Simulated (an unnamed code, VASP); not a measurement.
# MoS2 in two plane-wave programs

Aim: how closely do two programs agree when they are given the same cell, functional and k mesh? The structure shown is the start of the unnamed-code relaxation below; VASP solves that cell, so the two are compared at the walk's first step.

Method: plane waves, with VASP 6.6.1 beside it; PBEsol, in the unnamed code.

## Step 1: The starting structure

The cell holds 3 atoms: 1 Mo and 2 S. Cell: a = 3.172 Å, b = 3.148 Å, c = 30.000 Å, α = 90.0°, β = 90.0°, γ = 120.2°. Vacuum lies along c.

## Step 2: unnamed code: relaxation, PBEsol

The unnamed code runs on its PAW soft_1 files.

The two programs are compared at the cell with which this relaxation starts, whose forces are those of its first step.

The input, input.yaml:

```yaml
crystal:
  lattice:
    - [3.1720060648, 0.0, 0.0]
    - [-1.5860030324, 2.7198394387, 0.0]
    - [0.0, 0.0, 30.0]
  atoms:
    - { symbol: Mo, position: [0.3333333333, 0.6666666667, 0.3333333333] }
    - { symbol: S, position: [0.6666666667, 0.3333333333, 0.3852806923] }
    - { symbol: S, position: [0.6666666667, 0.3333333333, 0.2813859744] }
  periodic: [true, true, false]
kpoints:
  mp_grid: { grid: [12, 12, 1] }
hamiltonian:
  xc: pbesol
  pseudopotentials: { kind: paw, paw: { folder: soft_1 }, xc_functional: pbe }
scf:
  occupations: { method: fixed }
output:
  forces: true
  stress: true
  eigenvalues: true
relax:
  adjacent_minimum: "off"
  f_tol: 0.001
  max_steps: 60
```

Command:

```sh
$ dft run input.yaml --threads 4 --pin off --max-ram 16384MiB --backend cpu --events-out ev --progress --plain --runs-dir out
```

Numbers of over 12 decimals in the logs are rounded to 6 here.

Log:

```text
Warning: output.stress: scf.convergence.dr2_threshold = 1e-9 eV (the default of a walk held to its f_tol) is looser than the 3e-10 eV advised for a printed stress (1e-10 eV for each atom of the cell: 3). What an SCF threshold leaves in a stress goes as its square root, and in the free energy as the threshold itself, and one threshold admits the most on a small cell: [figures from the program's tests cut] Every solve  [...]
Engine: dft, x86_64-unknown-linux-gnu
Pseudopotentials: kind: paw
Pseudopotential: Mo, paw, valence charge 14, recommended cutoff 420 eV (normal), soft_1/Mo.paw
Pseudopotential: S, paw, valence charge 6, recommended cutoff 420 eV (normal), soft_1/S.paw
Functional definition: PBEsol
  exchange = pbesol_x
  correlation = pbesol_c
Crystal: 3 atoms, lattice volume = 258.820 Å³
Basis set: ecut = 420 eV, 4989 PW (Γ), exchange–correlation on 48×48×432 points (8 copies of the dense FFT grid, shifted against one another)
Bands: 17, of which v1, the nominal top of the filled ones, is band 13 counted from 1 (12 counted from 0)
Symmetry: 4 space group operations
Space group: Amm2 (ITA 38), of the structure as read, at distance tolerance 6.4e-5 Å
k-points: 43 of 144 (time reversal used)
Non-local potential: Mo, projectors of the file, l = 0: 3, l = 1: 2, l = 2: 2, l = 3: 1
Non-local potential: S, projectors of the file, l = 0: 2, l = 1: 2, l = 2: 1
PAW form: soft (Blöchl's): semilocal exchange-correlation on the pseudo side does not see the compensation charge
PAW frozen core: Mo, regenerated for the run's functional, and the local potential with it (the file was generated under x = pbe(κ = 0.804, μ = 0.219515), c = pbe(β = 0.066725))
PAW frozen core: S, regenerated for the run's functional, and the local potential with it (the file was generated under x = pbe(κ = 0.804, μ = 0.219515), c = pbe(β = 0.066725))
PAW one-centre angular grid: Mo, 590 points (default); XC on 64 Gauss nodes
PAW one-centre angular grid: S, 110 points (default); XC on 64 Gauss nodes
Initial density: superposition of atomic densities (neutral atoms: chi_scale 0, normalization atom)
Initial wavefunctions: pseudopotential atomic-orbital guess
Functional: x = pbesol(κ = 0.804, μ = 0.123457), c = pbesol(β = 0.046)
SCF iter   1: F=—  HF=-6671.622326 eV  |F-HF|=—  |Δ(HF+E_count)|=         —  Δρ=3.95e-2  dr2=5.97e0  ethr=3.10e-3  ⟨swp⟩=7.8  Hψ=5333  notcnv=0  defer=62
preconditioner: auto → none  [insulator: Δε(μ)=1.858 eV  Ē_g=8.965 eV  n_scr=16 (ndim 8)  ℏωp=9.8 eV  f_vac=0.759  ε∞_Penn≈2.2]
SCF iter   2: F=—  HF=-6672.775046 eV  |F-HF|=—  |Δ(HF+E_count)|=    1.15e0  Δρ=5.28e-2  dr2=2.03e1  ethr=3.10e-3  ⟨swp⟩=5.9  Hψ=3011  notcnv=0  defer=76  recentre
SCF iter   3: F=—  HF=-6670.487238 eV  |F-HF|=—  |Δ(HF+E_count)|=    2.29e0  Δρ=2.02e-2  dr2=1.64e0  ethr=3.10e-3  ⟨swp⟩=5.8  Hψ=2725  notcnv=0  defer=70
SCF iter   4: F=—  HF=-6670.177033 eV  |F-HF|=—  |Δ(HF+E_count)|=   3.10e-1  Δρ=5.32e-3  dr2=3.26e-2  ethr=3.10e-3  ⟨swp⟩=4.1  Hψ=2064  notcnv=0  defer=75
SCF iter   5: F=—  HF=-6670.171648 eV  |F-HF|=—  |Δ(HF+E_count)|=   5.39e-3  Δρ=1.42e-3  dr2=8.61e-3  ethr=1.25e-4  ⟨swp⟩=3.7  Hψ=1789  notcnv=0  defer=86
SCF iter   6: F=—  HF=-6670.169949 eV  |F-HF|=—  |Δ(HF+E_count)|=   1.70e-3  Δρ=1.61e-4  dr2=2.93e-5  ethr=3.31e-5  ⟨swp⟩=3.8  Hψ=1607  notcnv=0  defer=86
SCF iter   7: F=—  HF=-6670.169938 eV  |F-HF|=—  |Δ(HF+E_count)|=   1.11e-5  Δρ=3.78e-5  dr2=3.61e-6  ethr=1.13e-7  ⟨swp⟩=4.4  Hψ=2031  notcnv=0  defer=86
SCF iter   8: F=—  HF=-6670.169938 eV  |F-HF|=—  |Δ(HF+E_count)|=   2.11e-7  Δρ=9.40e-6  dr2=1.96e-7  ethr=1.39e-8  ⟨swp⟩=3.2  Hψ=1382  notcnv=0  defer=86
SCF iter   9: F=-6670.169938 eV  HF=-6670.169938 eV  |F-HF|=1.79e-10  |Δ(HF+E_count)|=   2.37e-8  Δρ=8.37e-7  dr2=1.52e-9  ethr=3.85e-10  ⟨swp⟩=18.3  Hψ=7468  notcnv=0
SCF 1 converged in 9 iterations: F = -6670.169938 eV  dr2 = 1.52e-9
  greatest PAW one-centre occupation: 0.999 electrons in one spin orbital (limit 2), on the Mo atom at site 0 (counted from 0), in its partial waves of l = 0
relax step   1: F+E_penalty+E_count = -6670.16993785 eV  Δ(F+E_penalty+E_count) = +0.000e0 eV  max|allowed force component| = 1.043e-1 eV/Å  Δτ_max = 0.0000 Å  (9 SCF iters, dr2 threshold 1.00e-7 eV, accepted)
[...]
relax step   2: F+E_penalty+E_count = -6670.17051223 eV  Δ(F+E_penalty+E_count) = -5.744e-4 eV  max|allowed force component| = 4.461e-2 eV/Å  Δτ_max = 0.0078 Å  (5 SCF iters, dr2 threshold 6.80e-7 eV, accepted)
[...]
relax step   3: F+E_penalty+E_count = -6670.17061430 eV  Δ(F+E_penalty+E_count) = -1.021e-4 eV  max|allowed force component| = 3.023e-3 eV/Å  Δτ_max = 0.0023 Å  (5 SCF iters, dr2 threshold 1.24e-7 eV, accepted)
[...]
relax step   4: F+E_penalty+E_count = -6670.17061445 eV  Δ(F+E_penalty+E_count) = -1.454e-7 eV  max|allowed force component| = 2.003e-3 eV/Å  Δτ_max = 0.0002 Å  (4 SCF iters, accepted)
[...]
relax step   5: F+E_penalty+E_count = -6670.17061454 eV  Δ(F+E_penalty+E_count) = -9.476e-8 eV  max|allowed force component| = 7.830e-6 eV/Å  Δτ_max = 0.0001 Å  (4 SCF iters, accepted)
SCF converged after 4 iterations
Free energy (F): -6670.170615 eV
Harris-Foulkes:  -6670.170615 eV  (|F-HF|=3.00e-11)
Internal energy: -6670.170615 eV  (E = F + TS)
E sigma→0 (E₀):  -6670.170615 eV
Fermi energy:    -5.993401 eV
--- Per-component energies (eV) ---
  E_band       = -576.978720
  E_kinetic    = 634.375300
  E_local      = -44883.020142  (includes V_loc(G=0)·N_el)
  E_nonlocal   = 219.060799
  E_hartree    = 22008.701053
  E_xc         = -351.717543
  E_vxc        = -384.996463  (∫ρ·V_xc dr)
  E_paw        = -4338.599752  (= ΣΔE_a)
  E_vpaw       = -179.800944  (= ΣTr[D̂ρ^β])
  E_aug_tail   = 0.000041  (compensation charges beyond the density's cutoff)
  E_ewald      = 20040.696431
  E_core_change = 0.333199  (= ΣΔE_core)
  E_smearing   = -0.000000  (= −TS)
  E_closure    = -0.000000  (closes the sum)
  Σ components = -6670.170615   (vs F -6670.170615, Δ=0.00e0)
--- Forces (eV/Å), atoms counted from 1 ---
  atom   1  Mo     0.00000000    -0.00000814    -0.00000000
  atom   2  S     -0.00000000     0.00000360     0.00000689
  atom   3  S     -0.00000000     0.00000360    -0.00000689
  max |Σ_I F_I| component: 9.36e-7 eV/Å
--- 2D stress c σ (N/m, compression-positive) ---
       -1.357551       0.000000       0.000000
        0.000000      -0.331106       0.000000
        0.000000       0.000000       0.000000
  P = ½ c Tr σ = -0.8443 N/m
--- Band table (eV; the first three rows and the last of 43) ---
  k-point 0: bands = [... 9 lower, -7.7753, -7.5141, -7.4473, -5.9981, -3.1549, -3.0997, -2.8832, -2.7928]
  k-point 1: bands = [... 9 lower, -8.2674, -7.6885, -7.1129, -6.0435, -3.2545, -3.0944, -3.0089, -2.9628]
  k-point 2: bands = [... 9 lower, -8.2564, -8.0967, -7.0168, -6.2654, -3.5789, -3.3330, -3.2973, -2.5263]
  k-point 42: bands = [... 9 lower, -9.2480, -8.9805, -7.5996, -6.4817, -3.7478, -3.1035, -2.8171, -1.2311]
--- Relaxed structure (5 steps of the walk, 5 accepted, 0 SCFs on fresh bases) ---
  F+E_penalty+E_count = -6670.17061454 eV   max|allowed force component| = 7.830e-6 eV/Å
  cell:  # Å, volume = 258.8204 Å³
    - [3.1720060648, 0.0, 0.0]
    - [-1.5860030324, 2.7198394387, 0.0]
    - [0.0, 0.0, 30.0]
  atoms:
    - { symbol: Mo, position: [0.332934, 0.665868, 0.333333] }
    - { symbol: S, position: [0.666866, 0.333733, 0.385100] }
    - { symbol: S, position: [0.666866, 0.333733, 0.281567] }
```

Elapsed: 17 s, on 4 threads of Intel Xeon Platinum 8488C (Sapphire Rapids), shared host; peak memory 0.68 GiB.

## Step 3: VASP: single point, PBEsol, start cell, pair 1

The same cell, functional and mesh now go to VASP, with its own data sets.

Lines of VASP's logs that name or quote its potential files are left out.

The input, INCAR:

```
SYSTEM = MoS2
PREC = Accurate
ENCUT = 400
EDIFF = 1E-06
NELM = 120
ISMEAR = 0
SIGMA = 0.01
LREAL = .FALSE.
ALGO = Normal
GGA = PS
NBANDS = 19
LASPH = .TRUE.
LORBIT = 11
LWAVE = .FALSE.
LCHARG = .FALSE.
ISIF = 2
LDIPOL = .TRUE.
IDIPOL = 3
DIPOL = 0.5 0.5 0.333
LVHAR = .TRUE.
GGA_COMPAT = .FALSE.
EFERMI = MIDGAP
NELMDL = -8
KPAR = 2
```

The input, POSCAR:

```
MoS2
1.0
    3.1720060648      0.0000000000      0.0000000000
   -1.5860030324      2.7198394387      0.0000000000
    0.0000000000      0.0000000000     30.0000000000
Mo S
1 2
Direct
    0.3333332796      0.6666665591      0.3333333333
    0.6666666398      0.3333332796      0.3852806999
    0.6666666398      0.3333332796      0.2813859666
```

The input, KPOINTS:

```
Automatic mesh
0
Gamma
12 12 1
0 0 0
```

Potentials, in the order of the species: Mo_sv and S (PBE family, release 64).

Command:

```sh
$ mpirun -np 2 vasp_std
```

Log:

```text
[banner, memory and clock lines left out]
running    2 mpi-ranks, on    1 nodes
 distrk:  each k-point on    1 cores,    2 groups
 distr:  one band on    1 cores,    1 groups

 POSCAR found type information on POSCAR MoS
 POSCAR found :  2 types and       3 ions
|                                                                             |
|               ----> ADVICE to this user running VASP <----                  |
|                                                                             |
|     You enforced a specific xc type in the INCAR file but a different       |
|     [... a line on the potential file left out ...]
|     I HOPE YOU KNOW WHAT YOU ARE DOING!                                     |
|                                                                             |

 LDA part: xc-table for (Slater+PW92), standard interpolation
 POSCAR, INCAR and KPOINTS ok, starting setup
 FFT: planning ... GRIDC
 FFT: planning ... GRID_SOFT
 FFT: planning ... GRID
 WAVECAR not read
 entering main loop
       N       E                     dE             d eps       ncg     rms          rms(c)
DAV:   1     0.131164890681E+03    0.13116E+03   -0.11850E+04  2322   0.839E+02
DAV:   2    -0.133418861813E+02   -0.14451E+03   -0.14024E+03  2332   0.197E+02
DAV:   3    -0.247721563930E+02   -0.11430E+02   -0.11384E+02  2302   0.524E+01
DAV:   4    -0.249033719538E+02   -0.13122E+00   -0.13085E+00  2108   0.628E+00
DAV:   5    -0.249063848056E+02   -0.30129E-02   -0.30125E-02  2179   0.912E-01
DAV:   6    -0.249064924150E+02   -0.10761E-03   -0.10761E-03  2182   0.156E-01
DAV:   7    -0.249064975787E+02   -0.51637E-05   -0.51636E-05  2226   0.301E-02
DAV:   8    -0.249064978463E+02   -0.26765E-06   -0.26745E-06  2105   0.634E-03    0.254E+01
DAV:   9    -0.238036820716E+02    0.11028E+01   -0.10407E+01  1740   0.201E+01    0.881E+00
DAV:  10    -0.236360950011E+02    0.16759E+00   -0.52062E+00  1811   0.131E+01    0.606E+00
DAV:  11    -0.234222806079E+02    0.21381E+00   -0.11074E+00  1826   0.647E+00    0.162E+00
DAV:  12    -0.234230175519E+02   -0.73694E-03   -0.42317E-02  2070   0.123E+00    0.904E-01
DAV:  13    -0.234185760895E+02    0.44415E-02   -0.23284E-02  1853   0.989E-01    0.138E-01
DAV:  14    -0.234183176563E+02    0.25843E-03   -0.78931E-04  1844   0.195E-01    0.563E-02
[...]
DAV:  19    -0.234186693745E+02   -0.11690E-03   -0.99443E-06  2075   0.164E-02    0.633E-03
DAV:  20    -0.234186957249E+02   -0.26350E-04   -0.12036E-06  1617   0.574E-03    0.267E-03
DAV:  21    -0.234187284454E+02   -0.32721E-04   -0.24769E-06  1710   0.622E-03    0.290E-03
DAV:  22    -0.234187407391E+02   -0.12294E-04   -0.43789E-07  1552   0.348E-03    0.571E-04
DAV:  23    -0.234187475288E+02   -0.67897E-05   -0.16382E-07  1422   0.125E-03    0.540E-04
DAV:  24    -0.234187523725E+02   -0.48437E-05   -0.13811E-07  1487   0.999E-04    0.476E-04
DAV:  25    -0.234187540903E+02   -0.17178E-05   -0.25719E-08  1243   0.575E-04    0.230E-04
DAV:  26    -0.234187547652E+02   -0.67490E-06   -0.64125E-09  1111   0.327E-04
   1 F= -.23418755E+02 E0= -.23418755E+02  d E =0.000000E+00
```

From OUTCAR (step 3):

```text
ion  position               nearest neighbor table
   1  0.333  0.667  0.333-   2 2.39   3 2.39   2 2.40   2 2.40   3 2.40   3 2.40
   2  0.667  0.333  0.385-   1 2.39   1 2.40   1 2.40
   3  0.667  0.333  0.281-   1 2.39   1 2.40   1 2.40

  LATTYP: Found a base centered orthorhombic cell.
 ALAT       =     3.1720060648
 B/A-ratio  =     1.7149017897
 C/A-ratio  =     9.4577372764

 Subroutine GETGRP returns: Found  4 space group operations
 (whereof  2 operations were pure point group operations)

The static configuration has the point symmetry C_1h.
 The point group associated with its full space group is C_2v.

 Found     43 irreducible k-points:

   k-points           NKPTS =     43   k-points in BZ     NKDIM =     43   number of bands    NBANDS=     19

   dimension x,y,z NGX =    24 NGY =   24 NGZ =  196
   dimension x,y,z NGXF=    48 NGYF=   48 NGZF=  392

   ENCUT  =  400.0 eV  29.40 Ry    5.42 a.u.   5.17  5.13 48.92*2*pi/ulx,y,z

   NELECT =      26.0000    total number of electrons

 k-points in reciprocal lattice and weights: Automatic mesh
   0.00000000  0.00000000  0.00000000       0.007
   0.08333333  0.00000000  0.00000000       0.028
   0.16666667 -0.00000000  0.00000000       0.028
   0.25000000 -0.00000000  0.00000000       0.028
   0.33333333 -0.00000000  0.00000000       0.028
   0.41666667 -0.00000000  0.00000000       0.028
   0.50000000 -0.00000000  0.00000000       0.014
   0.00000000  0.08333333  0.00000000       0.014
   0.08333333  0.08333333  0.00000000       0.028
[...]
0.16666667  0.41666667  0.00000000       0.014
   0.00000000  0.50000000  0.00000000       0.007

 dipolmoment           0.000000      0.000000      0.000004 electrons x Angstroem

 average (electrostatic) potential at core
       1 -84.5910       2 -94.5592       3 -94.5592

 E-fermi :  -2.4464

 k-point     1 :       0.0000    0.0000    0.0000
  band No.  band energies     occupation
    ...
      9      -5.8813      2.00000
     10      -5.1397      2.00000
     11      -4.8148      2.00000
     12      -4.7765      2.00000
     13      -3.3648      2.00000
     14      -0.5121      0.00000
     15      -0.4232      0.00000
     16      -0.2322      0.00000
     17      -0.1557      0.00000
     18       2.1901      0.00000
    ...

 k-point     2 :       0.0833    0.0000    0.0000
  band No.  band energies     occupation
    ...
      9      -5.7940      2.00000
     10      -5.6282      2.00000
     11      -4.9542      2.00000
     12      -4.4809      2.00000
     13      -3.4132      2.00000
     14      -0.6283      0.00000
     15      -0.5168      0.00000
     16      -0.2927      0.00000
     17      -0.2591      0.00000
     18       2.3746      0.00000
    ...

 k-point     3 :       0.1667   -0.0000    0.0000
  band No.  band energies     occupation
    ...
      9      -6.2944      2.00000
     10      -5.4870      2.00000
     11      -5.3466      2.00000
     12      -4.3957      2.00000
     13      -3.6431      2.00000
     14      -0.9843      0.00000
     15      -0.6759      0.00000
     16      -0.5771      0.00000
     17       0.1608      0.00000
     18       2.7955      0.00000
    ...

  Total       -0.9545879     -0.3546985     -0.4278745      0.0000000      0.0000000      0.0000000
  in kB       -5.9091900     -2.1956917     -2.6486734      0.0000000      0.0000000      0.0000000
  external PRESSURE =      -3.5845184 kB  Pullay stress =       0.0000000 kB

  energy-cutoff  :      400.00
  volume of cell :      258.82
      direct lattice vectors                 reciprocal lattice vectors
     3.172006065  0.000000000  0.000000000     0.315257909  0.183834381  0.000000000
    -1.586003032  2.719839439  0.000000000     0.000000000  0.367668762  0.000000000
     0.000000000  0.000000000 30.000000000     0.000000000  0.000000000  0.033333333

 POSITION                                       TOTAL-FORCE (eV/Angst)
 -----------------------------------------------------------------------------------
      0.00000      1.81323     10.00000         0.000000     -0.065811      0.000000
      1.58600      0.90661     11.55842        -0.000000      0.032906     -0.100893
      1.58600      0.90661      8.44158        -0.000000      0.032906      0.100893
 -----------------------------------------------------------------------------------
    total drift:                               -0.000000      0.000013      0.000049

  FREE ENERGIE OF THE ION-ELECTRON SYSTEM (eV)
  ---------------------------------------------------
  free  energy   TOTEN  =       -23.4187547652 eV

  energy  without entropy=      -23.4187547652  energy(sigma->0) =      -23.41875477

 vacuum level on the upper side and lower side of the slab         2.627         2.627

 total charge
# of ion       s       p       d       tot
------------------------------------------
    1        2.297   6.228   3.975  12.500
    2        1.357   2.325   0.000   3.682
    3        1.357   2.325   0.000   3.682
--------------------------------------------------
tot          5.011  10.877   3.975  19.863

[... 3 further parts left out ...]
```

This run has no spin polarisation, so a moment on Mo, if there is one, isn't seen.

## Step 4: Comparison

Known differences besides the potentials themselves: fixed occupations in the unnamed code, narrow Gaussian smearing in VASP; the unnamed code cuts the interaction across the vacuum, VASP repeats the sheet with a dipole correction (LDIPOL); the cutoff is 420 eV in the unnamed code and 400 eV in VASP; the unnamed code makes its cores anew for this functional, VASP keeps those of its PBE data sets. Total energies have different zeros and are not compared.

Forces (eV/Å; atoms numbered as in POSCAR):

```tsv
atom	unnamed code x, y, z	VASP x, y, z
Mo1	0.000, -0.066, 0.000	0.000, -0.066, 0.000
S2	0.000, 0.033, -0.104	0.000, 0.033, -0.101
S3	0.000, 0.033, 0.104	0.000, 0.033, 0.101
```

The forces differ by 1.6 meV/Å r.m.s., which is 2.9 % of the r.m.s. force of 0.055 eV/Å (both taken over all components). Where the cell holds vacuum, a pressure given here is an average over it and none of the material.

## Step 5: unnamed code: relaxation, PBEsol

The two programs are compared at the cell with which this relaxation starts, whose forces are those of its first step.

The structure compared here is the start of the unnamed-code relaxation; VASP solves that cell, so the two are compared at the walk's first step.

Edit input.yaml of step 2 so:

```diff
@@ -2,4 +2,4 @@
   lattice:
-    - [3.1720060648, 0.0, 0.0]
-    - [-1.5860030324, 2.7198394387, 0.0]
+    - [3.1406000642, 0.0, 0.0]
+    - [-1.5703000321, 2.7470378331, 0.0]
     - [0.0, 0.0, 30.0]
```

Command:

```sh
$ dft run input.yaml --threads 4 --pin off --max-ram 16384MiB --backend cpu --events-out ev --progress --plain --runs-dir out
```

Log:

```text
[...]
Crystal: 3 atoms, lattice volume = 258.820 Å³
Basis set: ecut = 420 eV, 5009 PW (Γ), exchange–correlation on 48×48×432 points (8 copies of the dense FFT grid, shifted against one another)
Bands: 17, of which v1, the nominal top of the filled ones, is band 13 counted from 1 (12 counted from 0)
Symmetry: 4 space group operations
[...]
--- Relaxed structure (5 steps of the walk, 5 accepted, 0 SCFs on fresh bases) ---
  F+E_penalty+E_count = -6670.17059724 eV   max|allowed force component| = 2.621e-5 eV/Å
  cell:  # Å, volume = 258.8204 Å³
    - [3.1406000642, 0.0, 0.0]
    - [-1.5703000321, 2.7470378331, 0.0]
    - [0.0, 0.0, 30.0]
  atoms:
    - { symbol: Mo, position: [0.333717, 0.667434, 0.333333] }
    - { symbol: S, position: [0.666475, 0.332950, 0.385100] }
    - { symbol: S, position: [0.666475, 0.332950, 0.281567] }
[key lines of the parts left out:]
SCF converged after 2 iterations
Free energy (F): -6670.170597 eV
Fermi energy:    -5.993418 eV
P = ½ c Tr σ = -0.8443 N/m
```

Run time: 16 s. Hardware: 4 threads of Intel Xeon Platinum 8488C (Sapphire Rapids), shared host; peak memory 0.69 GiB.

(Part 1 of 2 ends here.)

[Lines on the potential files, build, host, timing and source positions are cut from VASP's logs without a mark.]

[Logs are printed without paths, hosts, clocks, repeated set-up lines and the standing remarks that a program may print on its own settings, such as how far it seeks lower states.]

[Hosts, paths, dates, database ids (printed as entryN), source tags and the programs' standing remarks are cut or masked in the printed files.]

[VASP runs that did not converge can be left out without a line of their own.]
